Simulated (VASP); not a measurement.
```yaml
crystal:
  lattice:
    - [4.18893, 0.00000, 0.00000]
    - [0.00000, 4.18893, 0.00000]
    - [0.00000, 0.00000, 31.50547]
  atoms:
    - { symbol: Na, position: [0.50000, 0.00000, 0.26732] }
    - { symbol: Na, position: [0.00000, 0.50000, 0.33380] }
    - { symbol: Na, position: [0.50000, 0.00000, 0.40028] }
    - { symbol: Na, position: [0.00000, 0.50000, 0.46676] }
    - { symbol: Na, position: [0.50000, 0.00000, 0.53324] }
    - { symbol: Na, position: [0.00000, 0.50000, 0.59972] }
    - { symbol: Na, position: [0.50000, 0.00000, 0.66620] }
    - { symbol: Na, position: [0.00000, 0.50000, 0.73268] }
```

Calculation: PBE GGA, VASP's PBE PAW potentials (set 64) (plane waves; VASP 6.6.1). Numerical set-up: PREC = Normal, EDIFF = 1E-5, 400 eV cut-off, 7×7×1 Γ-centred mesh, first-order Methfessel-Paxton smearing of 0.10 eV, potentials Na_pv.

What does the run give for the energy per atom (σ→0), band gap (on the k-mesh) with the smallest direct gap where there is one?

```
Quantity                                                    Result
------------------------  ----------------------------------------
band gap (on the k-mesh)  none (metal, semimetal or under 0.01 eV)
energy per atom (σ→0)                       -120.0 kJ/mol of atoms
```

The cell is a thin slab with vacuum, built from Na (bcc): (100) face.
